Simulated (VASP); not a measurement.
VASP runs on Ta2Si (space group I4/mcm) share one base input (LDA (Ceperley-Alder, Perdew-Zunger), plane waves, VASP's LDA PAW potentials (set 64)) and change the settings named in each case.

File POSCAR:
```
Ta2Si
1
   -3.0877650000     3.0877650000     2.5236400000
    3.0877650000    -3.0877650000     2.5236400000
    3.0877650000     3.0877650000    -2.5236400000
Ta Si
4 2
Direct
  0.6635900000   0.8364100000   0.5000000000
  0.3364100000   0.1635900000   0.5000000000
  0.8364100000   0.3364100000   0.1728200000
  0.1635900000   0.6635900000   0.8271800000
  0.2500000000   0.2500000000   0.0000000000
  0.7500000000   0.7500000000   0.0000000000
```

### INCAR
```
ISIF = 2   ! forces and stress, cell fixed
SYSTEM = Ta2Si
SIGMA = 0.1
EDIFF = 1E-6   ! SCF stop (eV)
LCHARG = F
ISMEAR = 0
LREAL = F
ENCUT = 300   ! plane-wave cut-off (eV)
PREC = Accurate
LASPH = T
LMAXMIX = 6   ! l cut-off of mixed one-centre charges
ALGO = Normal   ! blocked Davidson
NELM = 100   ! most electronic steps
LWAVE = F
```

**KPOINTS**
```
Automatic
0
G
  7 7 7
0 0 0
```

POTCAR, in this order: Ta_pv Si (LDA.64 set). Program: vasp_std.

| change | E(σ→0) (eV/atom) | pressure (GPa) | largest force (eV/Å) | −TS (eV) |
|---|---|---|---|---|
| base run | -11.1071 | -7.35 | 0.074 | -0.0207 |
| GGA = PS, POTCAR Ta_pv Si (PBE.64 set) | -10.8781 | (withheld) | (withheld) | (withheld) |
| GGA_COMPAT = .FALSE., LNONCOLLINEAR = .TRUE., LSORBIT = .TRUE., MAGMOM = 0.0 0.0 0.0 0.0 0.0 0.0 0.0 0.0 0.0 0.0 0.0 0.0 0.0 0.0 0.0 0.0 0.0 0.0, program vasp_ncl | -11.6042 | -7.18 | 0.094 | -0.0125 |
| KPOINTS 4×4×4 Γ-centred mesh | -11.1064 | -7.09 | 0.001 | -0.0228 |

**Question.** What belongs in the gaps?

**Answer.** 
- GGA = PS, POTCAR Ta_pv Si (PBE.64 set), pressure (GPa): -3.37
- GGA = PS, POTCAR Ta_pv Si (PBE.64 set), largest force (eV/Å): 0.101
- GGA = PS, POTCAR Ta_pv Si (PBE.64 set), −TS (eV): -0.0208

Energies of different potentials or functionals have different zeros.  Unless said otherwise, spin-orbit coupling is left out, though it shifts the bands of the heavy elements here. At 300 eV the pressure can carry a Pulay error.

Left out are runs that ran out of time, are held back, or changed the cell or the kind of run, fixed moments of cells without a moment, rows past the twelfth, gaps on odd meshes, pressures of charged cells and columns that move by less than the noise.

The structure comes from a computed database's Ta2Si entry (I4/mcm); how it stands against other phases isn't given here. The cell was not relaxed at this level. The largest force depends strongly on the k-mesh (0.074 eV/Å at 7×7×7, 0.001 eV/Å at 4×4×4 in the base settings) and isn't shown to be converged, so its smaller changes between functionals or with spin-orbit coupling may come from the mesh.
